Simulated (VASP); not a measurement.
**GaSb (F-43m) under a change of volume**

Wanted: the response of GaSb to a change of volume, as a table, with a fit that predicts a row left out.

Method: PBEsol; plane waves and PAW (Ga_d, Sb), in the first sound run; inputs show where later runs differ, in VASP 6.6.1.

Report form: the programs' logs are mostly left out.

## Step 1: The structure

Symmetry: F-43m, No. 216, cubic system. The conventional cell has a = 6.096 Å, b = 6.096 Å, c = 6.096 Å, α = 90.00°, β = 90.00°, γ = 90.00°. Ga has 4 Sb at 2.64 Å nearest. Nearest to Sb lie 4 Ga at 2.64 Å. Farther neighbours are not listed.

## Step 2: Relax the crystal, PBEsol

The series starts from the cell that this level prefers, so that zero strain is near zero stress.

Level: PBEsol; plane waves and PAW (Ga_d, Sb).

The input, INCAR:

```
SYSTEM = GaSb
PREC = Accurate
ENCUT = 450
EDIFF = 1E-07
NELM = 120
ISMEAR = 0
SIGMA = 0.02
LREAL = .FALSE.
ALGO = Normal
GGA = PS
NBANDS = 15
LASPH = .TRUE.
LORBIT = 11
LWAVE = .FALSE.
LCHARG = .FALSE.
KPAR = 16
IBRION = 2
NSW = 40
ISIF = 3
EDIFFG = -0.005
POTIM = 0.4
```

The input, POSCAR:

```
GaSb
1.0
    0.0000000000      3.0480000000      3.0480000000
    3.0480000000      0.0000000000      3.0480000000
    3.0480000000      3.0480000000      0.0000000000
Ga Sb
1 1
Direct
    0.0000000000      0.0000000000      0.0000000000
    0.2500000000      0.2500000000      0.2500000000
```

The input, KPOINTS:

```
Automatic mesh
0
Gamma
9 9 9
0 0 0
```

PAW data sets: Ga_d and Sb (PBE family, release 64).

Launch:

```bash
$ mpirun -np 16 vasp_std
```

The job ended after 6.8 s (16 MPI ranks of Intel Xeon 6975P-C (Granite Rapids), shared host; peak memory 3.1 GiB; 73 s of CPU time).

Read from the output:

| Item | Value |
| --- | --- |
| energy(sigma→0) of the program | -8.1508 eV |
| stress, compression positive | xx, yy, zz 0.00, 0.00, 0.00 GPa |
| volume | 57.095 Å³ |
| ionic steps | 2 |

## Step 3: Relax at fixed volume, PBEsol

One member in full: the volume is scaled by 1.015, and the cell is held.

Level: PBEsol; plane waves and PAW (Ga_d, Sb).

INCAR: that of step 2 with these lines changed.

```diff
@@ -15,7 +15,8 @@
 LCHARG = .FALSE.
-KPAR = 16
+KPAR = 4
 IBRION = 2
 NSW = 40
-ISIF = 3
-EDIFFG = -0.005
+ISIF = 2
+EDIFFG = -0.004
 POTIM = 0.4
+MAXMIX = 40
```

The input, POSCAR:

```
GaSb
1.0
    0.0000000000      3.0714580770      3.0714580770
    3.0714580770      0.0000000000      3.0714580770
    3.0714580770      3.0714580770      0.0000000000
Ga Sb
1 1
Direct
    0.0000000000      0.0000000000      0.0000000000
    0.2500000000      0.2500000000      0.2500000000
```

KPOINTS is that of step 2.

Launch:

```bash
$ mpirun -np 4 vasp_std
```

Run time: 4.4 s. Hardware: 4 MPI ranks; peak memory 0.68 GiB; 16 s of CPU time.

This run gave:

- energy(sigma→0) of the program: -8.1494 eV
- stress, compression positive: xx, yy, zz -0.73, -0.73, -0.73 GPa
- ionic steps: 1

## Step 4: Band edges, TB-mBJ with spin-orbit coupling

Short lines in KPOINTS_OPT sample the zone centre along and across the axis, for masses, and the other valleys.

Level: TB-mBJ, spin-orbit coupling; plane waves and PAW (Ga_d, Sb).

The input, INCAR:

```
SYSTEM = GaSb
PREC = Accurate
ENCUT = 450
EDIFF = 1E-06
NELM = 150
ISMEAR = 0
SIGMA = 0.02
LREAL = .FALSE.
ALGO = Normal
METAGGA = MBJ
LASPH = .TRUE.
LNONCOLLINEAR = .TRUE.
MAGMOM = 0 0 0 0 0 0
NBANDS = 28
GGA_COMPAT = .FALSE.
LSORBIT = .TRUE.
LWAVE = .FALSE.
LCHARG = .FALSE.
KPAR = 4
```

POSCAR is that of step 3.

The input, KPOINTS:

```
Automatic mesh
0
Gamma
7 7 7
0 0 0
```

The input, KPOINTS_OPT:

```
Line mode
6
Line-mode
Reciprocal
  0.00000000   0.00000000   0.00000000
  0.02444189   0.02444189  -0.00000000

  0.00000000   0.00000000   0.00000000
 -0.00000000  -0.02444189  -0.02444189

  0.31000000   0.31000000   0.00000000
  0.50000000   0.50000000   0.00000000

  0.00000000   0.31000000   0.31000000
  0.00000000   0.50000000   0.50000000

  0.45000000   0.45000000   0.45000000
  0.50000000   0.50000000   0.50000000

  0.45000000   0.00000000   0.00000000
  0.50000000   0.00000000   0.00000000

  0.42500000   0.42500000   0.00000000
  0.42500000   0.44944189   0.02444189

  0.50000000   0.50000000   0.50000000
  0.48271698   0.51728302   0.50000000
```

Launch:

```bash
$ mpirun -np 4 vasp_ncl
```

Wall time 58 s (4 MPI ranks); peak memory 1.4 GiB; 3.8 min of CPU time.

## Step 5: Band edges, r2SCAN

Level: r2SCAN; plane waves and PAW (Ga_d, Sb).

The input, INCAR:

```
SYSTEM = GaSb
PREC = Accurate
ENCUT = 450
EDIFF = 1E-06
NELM = 100
ISMEAR = 0
SIGMA = 0.02
LREAL = .FALSE.
ALGO = Normal
METAGGA = R2SCAN
LASPH = .TRUE.
NBANDS = 14
LWAVE = .FALSE.
LCHARG = .FALSE.
KPAR = 4
```

POSCAR is that of step 4.

KPOINTS is that of step 4.

KPOINTS_OPT is that of step 4.

Launch:

```bash
$ mpirun -np 4 vasp_std
```

The job ended after 17 s (4 MPI ranks; peak memory 0.68 GiB; 66 s of CPU time).

This run gave:

* energy(sigma→0) of the program: -37.5936 eV
* stress, compression positive: xx, yy, zz -0.28, -0.28, -0.28 GPa

The run ends at a pressure of -0.28 GPa.

## Step 6: Band edges, HSE06

Level: HSE06; plane waves and PAW (Ga_d, Sb).

INCAR: that of step 5 with these lines changed.

```diff
@@ -9,5 +9,9 @@
 ALGO = Normal
-METAGGA = R2SCAN
+LHFCALC = .TRUE.
+AEXX = 0.25
+GGA = PE
+HFSCREEN = 0.2
 LASPH = .TRUE.
 NBANDS = 14
+PRECFOCK = Fast
 LWAVE = .FALSE.
```

POSCAR is that of step 5.

The input, KPOINTS:

```
Automatic mesh
0
Gamma
4 4 4
0 0 0
```

KPOINTS_OPT is that of step 5.

Launch:

```bash
$ mpirun -np 4 vasp_std
```

Run time: 1.9 min. Hardware: 4 MPI ranks; peak memory 1.1 GiB.

This run gave:

```
energy(sigma→0) of the program : -8.8089 eV
```

## Step 7: The whole series

Hybrid runs start from orbitals of a short PBEsol run, not shown.

The other members went through these steps as far as the tables show, with the same cutoff and, step by step, the same mesh; 41 runs are not shown. The session took 2.1 core hours (wall time by ranks) on a shared machine.

```tsv
volume over the relaxed volume	volume (Å³/atom)	pressure (GPa)	energy above the unstrained row (meV/atom)
0.940	26.835	3.686	19.156
0.955	27.263	2.632	10.520
0.970	27.691	1.666	4.604
0.985	28.119	0.779	1.172
1	28.547	-0.002	0.000
1.015	28.976	-0.730	0.787
1.030	29.404	-1.419	3.510
1.045	29.832	-2.050	7.970
1.060	30.260	-2.627	14.071
```

A cubic of the pressure in ln(V/V₀) through all rows has the slope −B at V₀: B = 51 GPa, and its curvature gives B′ = 4.8.

Band edges at TB-mBJ with spin-orbit coupling, counted from the valence-band top at Γ, spin-orbit pairs averaged:

```tsv
volume over the relaxed volume	gap (eV)	conduction band at Γ (eV)	Δ or X valley along z (eV)	L valley along [111] (eV)	second valence level below the top (eV)	third valence level below the top (eV)
0.940	0.921	1.127	1.037	0.922	0.000	0.694
0.955	0.890	1.008	1.068	0.891	0.000	0.689
0.970	0.859	0.892	1.097	0.860	0.000	0.684
0.985	0.779	0.779	1.123	0.830	0.000	0.679
1	0.668	0.668	1.146	0.800	0.000	0.675
1.015	0.560	0.560	1.168	0.771	0.000	0.670
1.030	0.454	0.454	1.188	0.742	0.000	0.666
1.045	0.351	0.351	1.206	0.714	0.000	0.662
1.060	0.250	0.250	1.223	0.686	0.000	0.658
```

Conduction masses, in electron masses (the axis is [001]):

```tsv
volume over the relaxed volume	L [111] mass, longitudinal	L [111] mass, transverse along [1-10]
0.940	1.733	0.107
0.955	1.746	0.106
0.970	1.754	0.106
0.985	1.785	0.105
1	1.742	0.105
1.015	1.751	0.104
1.030	1.751	0.104
1.045	1.715	0.103
1.060	1.765	0.103
```

Band edges at r2SCAN, counted from the valence-band top at Γ:

```tsv
volume over the relaxed volume	gap (eV)	conduction band at Γ (eV)	Δ or X valley along z (eV)	L valley along [111] (eV)	second valence level below the top (eV)	third valence level below the top (eV)
0.940	0.838	0.952	0.980	0.838	0.000	0.000
0.955	0.799	0.827	1.005	0.799	0.000	0.000
0.970	0.705	0.705	1.028	0.761	0.000	0.000
0.985	0.586	0.586	1.050	0.725	0.000	0.000
1	0.470	0.470	1.071	0.689	0.000	0.000
1.015	0.357	0.357	1.089	0.655	0.000	0.000
1.030	0.247	0.247	1.107	0.621	0.000	0.000
1.045	0.139	0.139	1.123	0.589	0.000	0.000
```

Conduction masses, in electron masses (the axis is [001]):

```tsv
volume over the relaxed volume	L [111] mass, longitudinal	L [111] mass, transverse along [1-10]
0.940	1.732	0.091
0.955	1.721	0.090
0.970	1.703	0.089
0.985	1.713	0.088
1	1.663	0.087
1.015	1.662	0.086
1.030	1.656	0.085
1.045	1.701	0.085
```

Band edges at HSE06, counted from the valence-band top at Γ, with one row partly withheld:

```tsv
volume over the relaxed volume	gap (eV)	conduction band at Γ (eV)	Δ or X valley along z (eV)	L valley along [111] (eV)	second valence level below the top (eV)	third valence level below the top (eV)
0.940	1.294	1.463	1.394	1.294	0.000	0.000
0.955	1.250	1.327	1.419	1.250	0.000	0.000
0.970	1.196	1.196	1.441	1.208	0.000	0.000
0.985	1.066	1.066	1.462	1.166	0.000	0.000
1	0.940	0.940	1.481	1.126	0.000	0.000
1.015	0.817	0.817	1.499	1.087	0.000	0.000
1.030	0.697	0.697	1.515	1.048	0.000	0.000
1.045	?	?	1.530	1.011	0.000	0.000
1.060	0.465	0.465	1.543	0.974	0.000	0.000
```

Conduction masses, in electron masses (the axis is [001]):

```tsv
volume over the relaxed volume	L [111] mass, longitudinal	L [111] mass, transverse along [1-10]
0.940	1.624	0.097
0.955	1.596	0.096
0.970	1.601	0.095
0.985	1.591	0.094
1	1.602	0.093
1.015	1.592	0.093
1.030	1.590	0.092
1.045	1.581	0.091
1.060	1.571	0.090
```

## Step 8: Working out the slope

The quantity to fit is the conduction level at Γ above the mean of the three top valence levels at HSE06: 1.463, 1.327, 1.196, 1.066, 0.940, 0.817, 0.697, 0.465 eV in the rows shown.

A least-squares parabola through the 8 rows shown, with u the logarithm of the volume ratio: E = 2.403 u² − 8.294 u + 0.9403 (eV), r.m.s. residual 1.9e-4 eV.

For the withheld row, u = 0.04402, the fit gives 0.5798 eV.

## Step 9: The withheld row

The calculation gives 0.5797 eV, so the prediction is 0.0001 eV too high.

## Step 10: Summary of results

```yaml
bulk_modulus: 51 GPa
gap_of_the_unstrained_cell_tb_mbj_with_spin_orbit_coupling: 0.67 eV
gap_of_the_unstrained_cell_r2scan: 0.47 eV
gap_of_the_unstrained_cell_hse06: 0.94 eV
de_d_ln_v_of_the_conduction_level_at_gamma_above_the_mean_of_the_three_top_valence_levels_hse06: -8.29 eV
error_of_the_predicted_row: 0.1 meV
```

What this shows: At TB-mBJ with spin-orbit coupling the lowest conduction valley is in turn L, Γ from the first row to the last, and the gap runs between 0.25 and 0.92 eV. At r2SCAN the lowest conduction valley is in turn L, Γ from the first row to the last, and the gap runs between 0.14 and 0.84 eV. At HSE06 the lowest conduction valley is in turn L, Γ from the first row to the last, and the gap runs between 0.47 and 1.29 eV. At r2SCAN the gap falls under 0.05 eV in some or all rows, where bands may have changed order, so 1 row at and beyond those points is left out of its table. The gap at PBEsol is under 0.05 eV in some or all rows and is left out; the elastic columns come from such cells and can be uneven. Hole masses are left out throughout, since the top bands are degenerate or cross in many series; of conduction masses, those of the Γ, L and (for Si and Ge under (001) strain) Δ valleys are kept where they change by under an eighth between rows. TB-mBJ is a potential fitted for gaps; it has no energy functional, so its total energies and forces mean nothing, and its bands tend to come out too narrow. r2SCAN opens gaps somewhat over GGA but leaves them below measured values as a rule. HSE06 ran on a coarser mesh than the semilocal levels. Spin-orbit coupling is left out at r2SCAN and HSE06, so the valence splittings there lack it. Δ or X levels are the lowest on their line, refined by a parabola unless they lie at X; the gap is read from all points sampled and can differ from the lowest valley by some meV, or by tens of meV where strain moves the valence top off Γ. Temperature, zero-point motion and excitons are left out.

[Lines on the potential files, build, host, timing and source positions are cut from VASP's logs without a mark.]

[Logs are printed without paths, hosts, clocks, repeated set-up lines and the standing remarks that a program may print on its own settings, such as how far it seeks lower states.]

[Hosts, paths, dates, database ids (printed as entryN), source tags and the programs' standing remarks are cut or masked in the printed files.]

[In band tables of VASP the shares of atoms and orbitals are scaled to a sum of 1 inside the atoms' spheres.]
